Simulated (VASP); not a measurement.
# HfOs (Pm-3m) in VASP: single point with PBEsol

Aim: the single point of HfOs with PBEsol.

Everything below comes from runs of VASP 6.6.1. Logs are shortened: lines on timing, memory, paths and dates and some standing lists are left out, and cuts for length are marked.

## Step 1: The cell of the first run

It takes space group Pm-3m (No. 221, cubic). The conventional cell has a = 3.265 Å, b = 3.265 Å, c = 3.265 Å, α = 90.00°, β = 90.00°, γ = 90.00°. Hf (site symmetry m-3m) has 8 Os at 2.83 Å and 6 Hf at 3.27 Å within 3.7 Å. Within 3.7 Å of Os (site symmetry m-3m) lie 8 Hf at 2.83 Å and 6 Os at 3.27 Å.

## Step 2: Single point, PBEsol

The input, INCAR:

```
PREC = Accurate
ENCUT = 520
EDIFF = 1E-6
ISMEAR = 0
SIGMA = 0.05
LREAL = False
LASPH = True
NELM = 80
ALGO = Normal
ISIF = 2
LWAVE = False
LCHARG = True
GGA = PS
LELF = True
LVHAR = True
NBANDS = 16
```

The input, KPOINTS:

```
Automatic mesh
0
Gamma
  10 10 10
```

The input, POSCAR:

```
HfOs
1.0
    3.2654745954      0.0000000000      0.0000000000
    0.0000000000      3.2654745954      0.0000000000
    0.0000000000      0.0000000000      3.2654745954
Hf Os
1 1
Direct
    0.0000000000      0.0000000000      0.0000000000
    0.5000000000      0.5000000000      0.5000000000
```

Potentials or basis: VASP PAW PBE potentials, release 64 (Hf_pv, Os).

The run is started by

```
$ cat potpaw_PBE.64/Hf_pv/POTCAR potpaw_PBE.64/Os/POTCAR > POTCAR
$ mpirun -np 1 vasp_std > vasp.out
```

OUTCAR:

```text
PREC = Accurate
   ENCUT = 520
   EDIFF = 1E-6
   ISMEAR = 0
   LREAL = False
   LASPH = True
   NELM = 80
   ISIF = 2
   GGA = PS

 ion  position               nearest neighbor table
   1  0.000  0.000  0.000-   2 2.83   2 2.83   2 2.83   2 2.83   2 2.83   2 2.83   2 2.83   2 2.83

   2  0.500  0.500  0.500-   1 2.83   1 2.83   1 2.83   1 2.83   1 2.83   1 2.83   1 2.83   1 2.83

  LATTYP: Found a simple cubic cell.
 ALAT       =     3.2654745954

  Lattice vectors:

 A1 = (   3.2654745954,   0.0000000000,   0.0000000000)
 A2 = (   0.0000000000,   3.2654745954,   0.0000000000)
 A3 = (   0.0000000000,   0.0000000000,   3.2654745954)

Analysis of symmetry for initial positions (statically):
=====================================================================
 Subroutine PRICEL returns:
 Original cell was already a primitive cell.

 Routine SETGRP: Setting up the symmetry group for a
 simple cubic supercell.

 Subroutine GETGRP returns: Found 48 space group operations
 (whereof 48 operations were pure point group operations)
 out of a pool of 48 trial point group operations.

The static configuration has the point symmetry O_h .

Analysis of symmetry for dynamics (positions and initial velocities):
=====================================================================
 Subroutine PRICEL returns:
 Original cell was already a primitive cell.

 Routine SETGRP: Setting up the symmetry group for a
 simple cubic supercell.

 Subroutine GETGRP returns: Found 48 space group operations
 (whereof 48 operations were pure point group operations)
 out of a pool of 48 trial point group operations.

The dynamic configuration has the point symmetry O_h .

 Subroutine INISYM returns: Found 48 space group operations
 (whereof 48 operations are pure point group operations),
 and found     1 'primitive' translations

----------------------------------------------------------------------------------------

                                     Primitive cell

  volume of cell :      34.8208

  direct lattice vectors                    reciprocal lattice vectors
     3.265474595  0.000000000  0.000000000     0.306234200  0.000000000  0.000000000
     0.000000000  3.265474595  0.000000000     0.000000000  0.306234200  0.000000000
     0.000000000  0.000000000  3.265474595     0.000000000  0.000000000  0.306234200

  length of vectors
     3.265474595  3.265474595  3.265474595     0.306234200  0.306234200  0.306234200

[... 79 lines left out ...]
   NELM   =     80;   NELMIN=  2; NELMDL= -5     # of ELM steps
   EDIFF  = 0.1E-05   stopping-criterion for ELM
   LREAL  =      F    real-space projection
   EDIFFG = 0.1E-04   stopping-criterion for IOM
   NSW    =      0    number of steps for IOM
   IBRION =     -1    ionic relax: 0-MD 1-quasi-New 2-CG
   NFREE  =      0    steps in history (QN), initial steepest desc. (CG)
   ISIF   =      2    stress and relaxation
   ISYM   =      2    0-nonsym 1-usesym 2-fastsym
   POTIM  = 0.5000    time-step for ionic-motion
   TEBEG  =    0.0;   TEEND  =   0.0 temperature during run
   PSTRESS=    0.0 pullay stress
   NELECT =      18.0000    total number of electrons
   NUPDOWN=      -1.0000    fix difference up-down
   EMIN   =  10.00;   EMAX   =-10.00  energy-range for DOS
   EFERMI =   0.00;   METHOD = LEGACY
   ISMEAR =     0;   SIGMA  =   0.05  broadening in eV -4-tet -1-fermi 0-gaus
   EFERMI_NEDOS =   21; number of points for ismear=-14 and -15
   IALGO  =     38    algorithm
   IMIX   =      4    mixing-type and parameters
     AMIX     =   0.40;   BMIX     =  1.00
     AMIX_MAG =   1.60;   BMIX_MAG =  1.00
  volume/ion in A,a.u.               =      17.41       117.49
  Fermi-wavevector in a.u.,A,eV,Ry     =   1.313871  2.482856 23.487148  1.726257
  Thomas-Fermi vector in A             =   2.444163
   LORBIT       =      0    0 simple, 1 ext, 2 COOP (PROOUT), +10 PAW based schemes
   GGA     = PS    functional components
   LHFCALC =     F    Hartree Fock is set to
   AEXX    =    0.0000 exact exchange contribution
   IVDW    =     0    specifies the selected vdW correction
   LEPSILON=     F    determine dielectric tensor
   LRPA    =     F    only Hartree local field effects (RPA)
 non-spin polarized calculation
 Gauss-broadening in eV      SIGMA  =   0.05
  energy-cutoff  :      520.00
  volume of cell :       34.82
 maximum number of plane-waves:       968
   NGX = 13   NGY = 13   NGZ = 13

 number of electron      18.0000005 magnetization

 Free energy of the ion-electron system (eV)
  ---------------------------------------------------
  ext. energy  EPLUGINS =         0.00000000
  ---------------------------------------------------
  free energy    TOTEN  =       -24.09710771 eV

  energy without entropy =      -24.09591201  energy(sigma->0) =      -24.09650986

 E-fermi :   6.7336     XC(G=0): -12.7448

 val. band max:        6.7212800546   @ k =   0.4000   0.1000   0.0000
 cond. band min:       6.8349511266   @ k =   0.5000   0.1000   0.1000
 fundamental gap:      0.1136710720
 Fermi energy:         6.7336079821

 k-point     1 :       0.0000    0.0000    0.0000
  band No.  band energies     occupation
      1     -23.6631      2.00000
      2     -23.6631      2.00000
      3     -23.6631      2.00000
      4      -2.2088      2.00000
      5       1.5443      2.00000
      6       1.5443      2.00000
[... 433 lines left out ...]
      3     -23.6825      2.00000
      4      -0.0663      2.00000
      5       2.5999      2.00000
      6       2.7659      2.00000
[... 8 lines left out ...]
     15      13.2538      0.00000
     16      18.2817      0.00000

 [... further k-points ...]

------------------------ aborting loop because EDIFF is reached ----------------------------------------

  FORCE on cell =-STRESS in cart. coord.  units (eV):
  Direction    XX          YY          ZZ          XY          YZ          ZX
  --------------------------------------------------------------------------------------
  -------------------------------------------------------------------------------------
  Total       -2.0890124     -2.0890124     -2.0890124      0.0000000      0.0000000     -0.0000000
  in kB      -96.1197579    -96.1197579    -96.1197579      0.0000000      0.0000000     -0.0000000
  external PRESSURE =     -96.1197579 kB  Pullay stress =       0.0000000 kB

 VOLUME and BASIS-vectors are now :
 -----------------------------------------------------------------------------
  energy-cutoff  :      520.00
  volume of cell :       34.82
      direct lattice vectors                 reciprocal lattice vectors
     3.265474595  0.000000000  0.000000000     0.306234200  0.000000000  0.000000000
     0.000000000  3.265474595  0.000000000     0.000000000  0.306234200  0.000000000
     0.000000000  0.000000000  3.265474595     0.000000000  0.000000000  0.306234200

 POSITION                                       TOTAL-FORCE (eV/Angst)
 -----------------------------------------------------------------------------------
      0.00000      0.00000      0.00000         0.000000      0.000000      0.000000
      1.63274      1.63274      1.63274         0.000000      0.000000      0.000000
 -----------------------------------------------------------------------------------
    total drift:                                0.000000      0.000000     -0.000000

  FREE ENERGIE OF THE ION-ELECTRON SYSTEM (eV)
  ---------------------------------------------------
  free  energy   TOTEN  =       -24.0971077129 eV

  energy  without entropy=      -24.0959120074  energy(sigma->0) =      -24.09650986
```

Run time: 24 s. Hardware: 1 thread of Intel Xeon 8259CL, shared host; peak memory 0.16 GiB.

What came out:

```yaml
Free_energy: -24.0971 eV
Pressure: -9.6 GPa
Band_gap_on_the_k_mesh: zero (bands 9 and 10 overlap by 1.29 eV)
```

Caveat: the cell stands under tension; the PAW data sets were made with another functional, which shifts forces and pressure a little; spin-orbit coupling is left out, which moves the levels of the heavy elements.

The gap in the log of VASP goes by the Fermi energy; the results here count the filled bands.